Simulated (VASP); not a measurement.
Runs of VASP 6.6.1 on Ga2PN. It takes space group R3m (No. 160, trigonal). The conventional cell has a = 3.525 Å, b = 3.525 Å, c = 17.458 Å, α = 90.00°, β = 90.00°, γ = 120.00°. Ga (site symmetry 3m) is surrounded by 3 N at 2.11 Å and 1 P at 2.34 Å. Ga (site symmetry 3m) has 1 N at 1.96 Å and 3 P at 2.25 Å as nearest neighbours. N (site symmetry 3m) has 4 Ga at 1.96 to 2.11 Å as nearest neighbours. P (site symmetry 3m) is surrounded by 4 Ga at 2.25 to 2.34 Å. The cell comes from a database or a generator and needn't be the stable form of this composition.

| task | level | cell | k mesh | cutoff (eV) | mesh quality | gap on the mesh (eV) | pressure (GPa) | relaxed volume (Å³/atom) | largest force (eV/Å) |
| --- | --- | --- | --- | --- | --- | --- | --- | --- | --- |
| band structure | r2SCAN | R3m, 15.65 Å³/atom | 8 × 8 × 8 | 520 | not flagged | - | 0.0 | - | 0.02 |
| band structure | PBEsol | R3m, 15.43 Å³/atom | 8 × 8 × 8 | 520 | not flagged | 0.35 | (a) | - | 3.86 |
| relaxation of cell and atoms | PBE | relaxed | 8 × 8 × 8 | 600 | not flagged | none | 0.0 | 16.16 | 0.01 |
| relaxation of cell and atoms | PBEsol | relaxed | 3 × 3 × 3 | 600 | coarse | none | 0.1 | (b) | 0.01 |
| band structure | PBE | R3m, 16.16 Å³/atom | 8 × 8 × 8 | 520 | not flagged | - | 0.0 | - | 0.01 |
| relaxation of cell and atoms | r2SCAN | relaxed | 8 × 8 × 8 | 600 | not flagged | none | 0.0 | 15.65 | - |

Alike in all rows: potentials or basis VASP PAW PBE potentials, release 64 (Ga_d, N, P); no spin polarisation; smearing gaussian 0.02 eV.

Problem. Estimate the missing entries.

Solution. (a) 5.1; (b) 15.74.

Caveats: some runs use coarse meshes; the PAW data sets were made with another functional, which shifts forces and pressure a little (some runs).

A k mesh can miss the band edges, and the runs leave out spin-orbit coupling on Ga.

A gap of «none» marks a metal or a gap under the smearing width.

Wall time of the runs with 4 atoms in the input: PBEsol cell relaxation, 63 s; PBEsol band structure, 74 s; PBE band structure, 3.9 min; r2SCAN band structure, 7.1 min; PBE cell relaxation, 12 min; r2SCAN cell relaxation, 28 min. They ran on one MPI rank of Intel Xeon 6975P-C (Granite Rapids) or Intel Xeon Platinum 8488C (Sapphire Rapids). Launch command: `mpirun -np 1 vasp_std > vasp.out`. Each time covers all that its run computed. The hosts were shared, so the times are rough.
